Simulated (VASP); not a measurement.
# LaS2 (R-3m) in VASP: a series of runs

The runs below take LaS2 through relaxation of shape and atoms at fixed volume, with PBEsol.

Program: VASP 6.6.1. These are calculated values, not measurements. Logs are shortened: lines on timing, memory, paths and dates and some standing lists are left out, and cuts for length are marked.

## (1) The cell of the first run

The typed cell holds 3 atoms: a = 4.823 Å, b = 4.823 Å, c = 4.823 Å, α = 59.94°, β = 59.94°, γ = 59.94°.

## (2) Relaxation of shape and atoms at fixed volume, PBEsol (volume scaled by 1.040)

The input, INCAR:

```
PREC     = Accurate       # precision mode
ENCUT    = 600            # plane-wave cutoff, eV
EDIFF    = 1E-6           # SCF threshold, eV
ISMEAR   = 0              # smearing method
SIGMA    = 0.05           # smearing width, eV
LREAL    = F              # projectors in reciprocal space
LASPH    = T              # aspherical terms in the spheres
NELM     = 100            # most SCF steps
ALGO     = Normal         # electronic algorithm
ISIF     = 4              # what is computed and relaxed
LWAVE    = F              # write WAVECAR
LCHARG   = F              # write CHGCAR
GGA      = PS             # functional
IBRION   = 2              # ionic algorithm
NSW      = 60             # ionic steps
EDIFFG   = -0.01          # ionic threshold
```

The input, KPOINTS:

```
Automatic mesh
0
Gamma
  8 8 8
```

The input, POSCAR:

```
LaS2
1.0
    2.4095547133      1.3911570623      3.9400534333
   -2.4095547133      1.3911570623      3.9400534333
    0.0000000000     -2.7823141247      3.9400534333
La S
1 2
Direct
    0.0000000000      0.0000000000      0.0000000000
    0.2498612488      0.2498612488      0.2498612488
    0.7501387512      0.7501387512      0.7501387512
```

Potentials or basis: VASP PAW PBE potentials, release 64 (La, S).

On the command line:

```console
> cat potpaw_PBE.64/La/POTCAR potpaw_PBE.64/S/POTCAR > POTCAR
> mpirun -np 1 vasp_std > vasp.out
```

OUTCAR:

```text
PREC = Accurate
   ENCUT = 600
   EDIFF = 1E-6
   ISMEAR = 0
   LREAL = F
   LASPH = T
   NELM = 100
   ISIF = 4
   GGA = PS
   IBRION = 2
   NSW = 60
   EDIFFG = -0.01

 ion  position               nearest neighbor table
   1  0.000  0.000  0.000-   3 2.95   2 2.95   3 2.95   3 2.95   2 2.95   2 2.95   3 2.95   2 2.95

   2  0.250  0.250  0.250-   1 2.95   1 2.95   1 2.95   1 2.95
   3  0.750  0.750  0.750-   1 2.95   1 2.95   1 2.95   1 2.95

  LATTYP: Found a trigonal (rhomboedric) cell.
 ALAT       =     4.8234109244
 COS(alpha) =     0.5008913982

  Lattice vectors:

 A1 = (   2.4095547133,   1.3911570623,   3.9400534333)
 A2 = (  -2.4095547133,   1.3911570623,   3.9400534333)
 A3 = (   0.0000000000,  -2.7823141247,   3.9400534333)

Analysis of symmetry for initial positions (statically):
=====================================================================
 Subroutine PRICEL returns:
 Original cell was already a primitive cell.

 Routine SETGRP: Setting up the symmetry group for a
 trigonal (rhombohedral) supercell.

 Subroutine GETGRP returns: Found 12 space group operations
 (whereof 12 operations were pure point group operations)
 out of a pool of 12 trial point group operations.

The static configuration has the point symmetry D_3d.

Analysis of symmetry for dynamics (positions and initial velocities):
=====================================================================
 Subroutine PRICEL returns:
 Original cell was already a primitive cell.

 Routine SETGRP: Setting up the symmetry group for a
 trigonal (rhombohedral) supercell.

 Subroutine GETGRP returns: Found 12 space group operations
 (whereof 12 operations were pure point group operations)
 out of a pool of 12 trial point group operations.

The dynamic configuration has the point symmetry D_3d.

 Subroutine INISYM returns: Found 12 space group operations
 (whereof 12 operations are pure point group operations),
 and found     1 'primitive' translations

----------------------------------------------------------------------------------------

                                     Primitive cell

  volume of cell :      79.2440

  direct lattice vectors                    reciprocal lattice vectors
[... 93 lines left out ...]
   IBRION =      2    ionic relax: 0-MD 1-quasi-New 2-CG
   NFREE  =      1    steps in history (QN), initial steepest desc. (CG)
   ISIF   =      4    stress and relaxation
   ISYM   =      2    0-nonsym 1-usesym 2-fastsym
   POTIM  = 0.5000    time-step for ionic-motion
   TEBEG  =    0.0;   TEEND  =   0.0 temperature during run
   PSTRESS=    0.0 pullay stress
   NELECT =      23.0000    total number of electrons
   NUPDOWN=      -1.0000    fix difference up-down
   EMIN   =  10.00;   EMAX   =-10.00  energy-range for DOS
   EFERMI =   0.00;   METHOD = LEGACY
   ISMEAR =     0;   SIGMA  =   0.05  broadening in eV -4-tet -1-fermi 0-gaus
   EFERMI_NEDOS =   21; number of points for ismear=-14 and -15
   IALGO  =     38    algorithm
   IMIX   =      4    mixing-type and parameters
     AMIX     =   0.40;   BMIX     =  1.00
     AMIX_MAG =   1.60;   BMIX_MAG =  1.00
  volume/ion in A,a.u.               =      26.41       178.25
  Fermi-wavevector in a.u.,A,eV,Ry     =   1.083915  2.048303 15.985108  1.174872
  Thomas-Fermi vector in A             =   2.219993
   LORBIT       =      0    0 simple, 1 ext, 2 COOP (PROOUT), +10 PAW based schemes
   GGA     = PS    functional components
   LHFCALC =     F    Hartree Fock is set to
   AEXX    =    0.0000 exact exchange contribution
   IVDW    =     0    specifies the selected vdW correction
   LEPSILON=     F    determine dielectric tensor
   LRPA    =     F    only Hartree local field effects (RPA)
 conjugate gradient relaxation of ions
 non-spin polarized calculation
 Gauss-broadening in eV      SIGMA  =   0.05
  energy-cutoff  :      600.00
  volume of cell :       79.24
 maximum number of plane-waves:      2685
   NGX = 19   NGY = 19   NGZ = 19

 number of electron      23.0000002 magnetization

 Free energy of the ion-electron system (eV)
  ---------------------------------------------------
  ext. energy  EPLUGINS =         0.00000000
  ---------------------------------------------------
  free energy    TOTEN  =       -18.70410723 eV

  energy without entropy =      -18.69669931  energy(sigma->0) =      -18.70040327

 E-fermi :   4.4003     XC(G=0):  -9.4293

 val. band max:        4.3892563825   @ k =  -0.3750   0.3750   0.3750
 cond. band min:       4.4283800042   @ k =  -0.2500   0.3750   0.1250
 fundamental gap:      0.0391236217
 Fermi energy:         4.4003481021

 k-point     1 :       0.0000    0.0000    0.0000
  band No.  band energies     occupation
      1     -26.7648      2.00000
      2     -10.4821      2.00000
      3     -10.4817      2.00000
      4     -10.4817      2.00000
      5      -7.3961      2.00000
      6      -5.7728      2.00000
      7       1.3677      2.00000
      8       1.3724      2.00000
      9       1.3724      2.00000
     10       4.4790      0.02608
     11       4.4790      0.02608
     12       4.4831      0.01919
     13       7.4954      0.00000
     14       7.4954      0.00000
[... 401 lines left out ...]
      2     -10.8306      2.00000
      3     -10.5676      2.00000
      4     -10.5076      2.00000
      5      -6.6964      2.00000
      6      -6.0732      2.00000
      7       1.7196      2.00000
      8       1.9739      2.00000
      9       2.7387      2.00000
     10       3.1001      2.00000
     11       3.4554      2.00000
     12       4.4436      0.22170
     13       7.9021      0.00000
     14       7.9349      0.00000
     15       8.0136      0.00000

 [... further k-points ...]
[... 5 lines left out ...]
  --------------------------------------------------------------------------------------
  -------------------------------------------------------------------------------------
  Total       -1.1859806     -1.1859806     -1.1981904      0.0000000      0.0000000      0.0000000
  in kB      -23.9784902    -23.9784902    -24.2253531      0.0000000      0.0000000      0.0000000
  external PRESSURE =     -24.0607778 kB  Pullay stress =       0.0000000 kB

 VOLUME and BASIS-vectors are now :
 -----------------------------------------------------------------------------
  energy-cutoff  :      600.00
  volume of cell :       79.24
      direct lattice vectors                 reciprocal lattice vectors
     2.409554713  1.391157062  3.940053433     0.207507220  0.119804349  0.084601222
    -2.409554713  1.391157062  3.940053433    -0.207507220  0.119804349  0.084601222
     0.000000000 -2.782314125  3.940053433     0.000000000 -0.239608699  0.084601222

 POSITION                                       TOTAL-FORCE (eV/Angst)
 -----------------------------------------------------------------------------------
      0.00000      0.00000      0.00000         0.000000     -0.000000      0.000000
      0.00000     -0.00000      2.95340         0.000000     -0.000000      0.001837
      0.00000     -0.00000      8.86676         0.000000      0.000000     -0.001837
 -----------------------------------------------------------------------------------
    total drift:                               -0.000000     -0.000000      0.000000

  FREE ENERGIE OF THE ION-ELECTRON SYSTEM (eV)
  ---------------------------------------------------
  free  energy   TOTEN  =       -18.7041072301 eV

  energy  without entropy=      -18.6966993116  energy(sigma->0) =      -18.70040327

 reached required accuracy - stopping structural energy minimisation
```

Wall time 1.9 min (1 thread of Intel Xeon Platinum 8259CL at 2.50GHz (Skylake/Cascade Lake), shared host); peak memory 0.32 GiB.

Results:

```
Free energy             : -18.7041 eV
Pressure after relaxing : -2.4 GPa
```

Final structure:
```
La S
1.0
     2.40955    1.39116    3.94005
    -2.40955    1.39116    3.94005
     0.00000   -2.78231    3.94005
La S
1 2
Direct
  0.00000 0.00000 0.00000
  0.24986 0.24986 0.24986
  0.75014 0.75014 0.75014
```

Caveat: the relaxation stopped at its first step, so nothing moved; the PAW data sets were made with another functional, which shifts forces and pressure a little; spin-orbit coupling is left out, which moves the levels of the heavy elements.

## (3) Relaxation of shape and atoms at fixed volume, PBEsol (volume scaled by 0.960)

The input, INCAR:

```
PREC = Accurate
ENCUT = 600
EDIFF = 1E-6
ISMEAR = 0
SIGMA = 0.05
LREAL = F
LASPH = T
NELM = 60
ALGO = Normal
ISIF = 4
LWAVE = F
LCHARG = F
GGA = PS
IBRION = 2
NSW = 60
EDIFFG = -0.01
```

The input, KPOINTS:

```
regular mesh
0
Gamma
  8 8 8
```

The input, POSCAR:

```
LaS2
1.0
    2.3461156874      1.3545305236      3.8363192659
   -2.3461156874      1.3545305236      3.8363192659
    0.0000000000     -2.7090610474      3.8363192659
La S
1 2
Direct
    0.0000000000      0.0000000000      0.0000000000
    0.2498612488      0.2498612488      0.2498612488
    0.7501387512      0.7501387512      0.7501387512
```

Potentials or basis: VASP PAW PBE potentials, release 64 (La, S).

On the command line:

```console
> cat potpaw_PBE.64/La/POTCAR potpaw_PBE.64/S/POTCAR > POTCAR
> mpirun -np 1 vasp_std > vasp.out
```

Run time: 1.7 min. Hardware: 1 thread of Intel Xeon Platinum 8259CL at 2.50GHz (Skylake/Cascade Lake), shared host; peak memory 0.32 GiB.

Results (log left out):

```
Free energy             : -18.7006 eV
Pressure after relaxing : 2.9 GPa
```

Final structure:
```cif
data_structure
_symmetry_space_group_name_H-M 'P 1'
_symmetry_Int_Tables_number 1
_cell_length_a 4.6964
_cell_length_b 4.6964
_cell_length_c 4.6964
_cell_angle_alpha 59.941
_cell_angle_beta 59.941
_cell_angle_gamma 59.941
_cell_volume 73.15
loop_
_atom_site_label
_atom_site_type_symbol
_atom_site_fract_x
_atom_site_fract_y
_atom_site_fract_z
_atom_site_occupancy
La1 La 0.00000 0.00000 0.00000 1
S1 S 0.24986 0.24986 0.24986 1
S2 S 0.75014 0.75014 0.75014 1
```

Levels at points of the mesh, in eV from the Fermi level:
```tsv
k point	band 10	band 11	band 12	band 13	band 14	band 15
(0.00, 0.00, 0.00)	0.06	0.06	0.06	3.01	3.01	4.11
(0.50, 0.00, 0.00)	-1.43	-0.89	-0.88	3.60	3.94	3.95
(0.50, 0.50, 0.00)	-0.44	-0.44	0.43	3.26	3.61	3.92
(0.50, 0.50, 0.50)	-1.43	-0.89	-0.89	3.60	3.91	3.95
```

Caveat: the relaxation stopped at its first step, so nothing moved; the PAW data sets were made with another functional, which shifts forces and pressure a little; spin-orbit coupling is left out, which moves the levels of the heavy elements.

## (4) Relaxation of shape and atoms at fixed volume, PBEsol (volume scaled by 0.980)

The input, INCAR:

```
SYSTEM = LaS2
PREC = Accurate
ENCUT = 600
EDIFF = 1E-6
ISMEAR = 0
SIGMA = 0.05
LREAL = .False.
LASPH = .True.
NELM = 60
ALGO = Normal
ISIF = 4
LWAVE = .False.
LCHARG = .False.
GGA = PS
IBRION = 2
NSW = 60
EDIFFG = -0.01
```

The input, KPOINTS:

```
regular mesh
0
Gamma
  8 8 8
  0 0 0
```

The input, POSCAR:

```
LaS2
1.0
    2.3622963069      1.3638724087      3.8627774763
   -2.3622963069      1.3638724087      3.8627774763
    0.0000000000     -2.7277448174      3.8627774762
La S
1 2
Direct
    0.0000000000      0.0000000000      0.0000000000
    0.2498612488      0.2498612488      0.2498612488
    0.7501387512      0.7501387512      0.7501387512
```

On the command line:

```console
> cat potpaw_PBE.64/La/POTCAR potpaw_PBE.64/S/POTCAR > POTCAR
> mpirun -np 1 vasp_std > vasp.out
```

Wall time 1.7 min (1 thread of Intel Xeon Platinum 8259CL at 2.50GHz (Skylake/Cascade Lake), shared host); peak memory 0.32 GiB.

It converged, with:

- Free energy: -18.7210 eV
- Pressure after relaxing: 1.4 GPa

Final structure:
```
La S
1.0
     2.36230    1.36387    3.86278
    -2.36230    1.36387    3.86278
     0.00000   -2.72774    3.86278
La S
1 2
Cartesian
  0.0000 0.0000 0.0000
  0.0000 0.0000 2.8955
  0.0000 0.0000 8.6929
```

Levels at points of the mesh, in eV from the Fermi level:
```csv
k point,band 10,band 11,band 12,band 13,band 14,band 15
"(0.00, 0.00, 0.00)",0.07,0.07,0.07,3.04,3.04,4.02
"(0.50, 0.00, 0.00)",-1.40,-0.88,-0.87,3.55,3.87,3.87
"(0.50, 0.50, 0.00)",-0.42,-0.41,0.43,3.26,3.56,3.84
"(0.50, 0.50, 0.50)",-1.40,-0.88,-0.88,3.55,3.87,3.87
```

Caveat: the relaxation stopped at its first step, so nothing moved; the PAW data sets were made with another functional, which shifts forces and pressure a little; spin-orbit coupling is left out, which moves the levels of the heavy elements.

## (5) The runs side by side

| cell | gap on the mesh (eV) | pressure (GPa) |
| --- | --- | --- |
| relaxed from a = 4.823 Å, angles 59.9°, 3 atoms | none | -2.4 |
| relaxed from a = 4.696 Å, angles 59.9°, 3 atoms | none | 2.9 |
| relaxed from a = 4.729 Å, angles 59.9°, 3 atoms | none | 1.4 |

Alike in all rows: task relaxation of shape and atoms at fixed volume; level PBEsol; potentials or basis VASP PAW PBE potentials, release 64 (La, S); no spin polarisation; k mesh 8 × 8 × 8; cutoff (eV) 600; smearing gaussian 0.05 eV.

Caveats: the relaxation stopped at its first step, so nothing moved; the PAW data sets were made with another functional, which shifts forces and pressure a little; spin-orbit coupling is left out, which moves the levels of the heavy elements.

Total energies depend on the potentials used, so only differences within one code and one set of settings carry meaning.
